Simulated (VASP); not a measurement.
OSZICAR of a VASP run on BN (zinc blende):

OSZICAR:
```
       N       E                     dE             d eps       ncg     rms          rms(c)
DAV:   1     0.573408953004E+01    0.57341E+01   -0.55253E+03   960   0.103E+03
DAV:   2    -0.227917462937E+02   -0.28526E+02   -0.28021E+02  1224   0.179E+02
DAV:   3    -0.229989933304E+02   -0.20725E+00   -0.20725E+00  1040   0.189E+01
DAV:   4    -0.229991938570E+02   -0.20053E-03   -0.20053E-03  1240   0.516E-01
DAV:   5    -0.229991939556E+02   -0.98579E-07   -0.98579E-07  1000   0.750E-03    0.659E+00
DAV:   6    -0.186081751286E+02    0.43910E+01   -0.36287E+00  1248   0.158E+01    0.337E+00
DAV:   7    -0.196780488717E+02   -0.10699E+01   -0.39411E-01   896   0.879E+00    0.183E+00
DAV:   8    -0.190096513883E+02    0.66840E+00   -0.35943E-01   904   0.808E+00    0.912E-01
DAV:   9    -0.195005198979E+02   -0.49087E+00   -0.27522E-01   912   0.655E+00    0.615E-01
DAV:  10    -0.195444648033E+02   -0.43945E-01   -0.18124E-02   920   0.178E+00    0.307E-01
DAV:  11    -0.195406881884E+02    0.37766E-02   -0.73441E-03   896   0.135E+00    0.222E-01
DAV:  12    -0.195426410909E+02   -0.19529E-02   -0.42390E-03   896   0.926E-01    0.237E-02
DAV:  13    -0.195425096481E+02    0.13144E-03   -0.36331E-04   928   0.233E-01    0.264E-02
DAV:  14    -0.195425121545E+02   -0.25064E-05   -0.63231E-05  1120   0.101E-01    0.647E-03
DAV:  15    -0.195425066833E+02    0.54712E-05   -0.40815E-06   984   0.250E-02    0.356E-03
DAV:  16    -0.195425105661E+02   -0.38828E-05   -0.42703E-07   464   0.833E-03    0.156E-03
DAV:  17    -0.195425112615E+02   -0.69537E-06   -0.22427E-07   448   0.435E-03
   1 F= -.19542511E+02 E0= -.19542511E+02  d E =-.195425E+02
       N       E                     dE             d eps       ncg     rms          rms(c)
DAV:   1    -0.195450804270E+02   -0.25699E-02   -0.10322E-01   976   0.336E+00    0.398E-01
DAV:   2    -0.195421166647E+02    0.29638E-02   -0.14680E-02  1072   0.111E+00    0.124E-01
DAV:   3    -0.195423293312E+02   -0.21267E-03   -0.82281E-04   904   0.388E-01    0.469E-02
DAV:   4    -0.195421808712E+02    0.14846E-03   -0.41443E-04   896   0.295E-01    0.147E-02
DAV:   5    -0.195424316895E+02   -0.25082E-03   -0.20346E-04   896   0.223E-01    0.935E-03
DAV:   6    -0.195424835452E+02   -0.51856E-04   -0.33919E-05   896   0.905E-02    0.388E-03
DAV:   7    -0.195424879295E+02   -0.43842E-05   -0.93710E-06   896   0.382E-02    0.246E-03
DAV:   8    -0.195424890732E+02   -0.11437E-05   -0.36353E-07   488   0.740E-03    0.791E-04
DAV:   9    -0.195424889321E+02    0.14103E-06   -0.83453E-08   448   0.352E-03
   2 F= -.19542489E+02 E0= -.19542489E+02  d E =0.223293E-04
       N       E                     dE             d eps       ncg     rms          rms(c)
DAV:   1    -0.195438849022E+02   -0.13958E-02   -0.24969E-02   976   0.165E+00    0.196E-01
DAV:   2    -0.195431986406E+02    0.68626E-03   -0.35886E-03  1072   0.548E-01    0.609E-02
DAV:   3    -0.195432470347E+02   -0.48394E-04   -0.20663E-04   896   0.194E-01    0.229E-02
DAV:   4    -0.195431637025E+02    0.83332E-04   -0.10473E-04   896   0.148E-01    0.715E-03
DAV:   5    -0.195432313281E+02   -0.67626E-04   -0.53374E-05   896   0.115E-01    0.456E-03
DAV:   6    -0.195432378040E+02   -0.64759E-05   -0.78170E-06   896   0.425E-02    0.183E-03
DAV:   7    -0.195432392009E+02   -0.13969E-05   -0.23783E-06   896   0.192E-02    0.108E-03
DAV:   8    -0.195432389829E+02    0.21799E-06   -0.10380E-07   472   0.391E-03
   3 F= -.19543239E+02 E0= -.19543239E+02  d E =-.727721E-03
```

Problem. Which electronic solver shows in the log?

Solution. It is blocked Davidson (ALGO = Normal, or the opening steps of other solvers). The INCAR had ALGO = Normal.

Problem. Can the final energy be trusted as converged?

Solution. The run converged. It stopped with EDIFF = 1E-6, NELM = 100, NSW = 60 and EDIFFG = -0.01 after 3 ionic steps (SCAN meta-GGA, plane waves, VASP's PBE PAW potentials (set 64)).

The compound is BN in the zinc blende structure. This run relaxes it. Symmetry was kept, so distortions that lower it aren't found.
